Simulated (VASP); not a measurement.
An input for Quantum ESPRESSO's pw.x (written as the equivalent of a VASP run, and not itself run):

```
&CONTROL
  calculation = 'scf'
  pseudo_dir = './pseudo'
  outdir = './out'
  tprnfor = .true.
  tstress = .true.
/
&SYSTEM
  ibrav = 0
  nat = 2
  ntyp = 1
  ecutwfc = 72
  occupations = 'tetrahedra'
  input_dft = 'rpbe'
/
&ELECTRONS
  conv_thr = 7.3e-09
  electron_maxstep = 100
/
ATOMIC_SPECIES
  Sn 118.710 Sn.upf
CELL_PARAMETERS angstrom
     0.0000000    3.3645592    3.3645592
     3.3645592    0.0000000    3.3645592
     3.3645592    3.3645592    0.0000000
ATOMIC_POSITIONS crystal
  Sn   0.0000000  0.0000000  0.0000000
  Sn   0.2500000  0.2500000  0.2500000
K_POINTS automatic
  11 11 11 0 0 0
```

Q: Translate this input to VASP (INCAR, KPOINTS, POSCAR, choice of POTCAR).

A: Several could match; the one computed here: 
POSCAR:
```
Sn
1
    0.0000000000     3.3645592340     3.3645592340
    3.3645592340     0.0000000000     3.3645592340
    3.3645592340     3.3645592340     0.0000000000
Sn
2
Direct
  0.0000000000   0.0000000000   0.0000000000
  0.2500000000   0.2500000000   0.2500000000
```

**KPOINTS**
```
Regular mesh
0
Gamma
 11 11 11
0 0 0
```

**INCAR**
```
# general
SYSTEM  = Sn
PREC    = Accurate
ENCUT   = 520   # plane-wave cut-off (eV)
LREAL   = .False.   # projection in real space or not
LASPH   = .True.   # aspherical one-centre terms

# electronic loop
EDIFF   = 1E-7   # SCF stop (eV)
NELM    = 100   # most electronic steps
ALGO    = Normal
LMAXMIX = 4   # l cut-off of mixed one-centre charges

# smearing
ISMEAR  = -5

# functional
GGA     = RP

# ions
ISIF    = 2

# output
LWAVE   = .False.
LCHARG  = .True.
LORBIT  = 11
NEDOS   = 601
```

POTCAR, in this order: Sn_d (PBE.64 set). Program: vasp_std.

The two are equivalent in intent, not identical: the potentials are each code's own (VASP's PAW set, PseudoDojo norm-conserving files in pw.x), so ENCUT and ecutwfc are chosen apart and not converted; conv_thr bounds pw.x's estimated SCF error, while EDIFF bounds the energy change between steps.

The compound is Sn in the diamond structure, grey tin, stable below 13 °C. It was relaxed first, which changed the volume by +12 %.
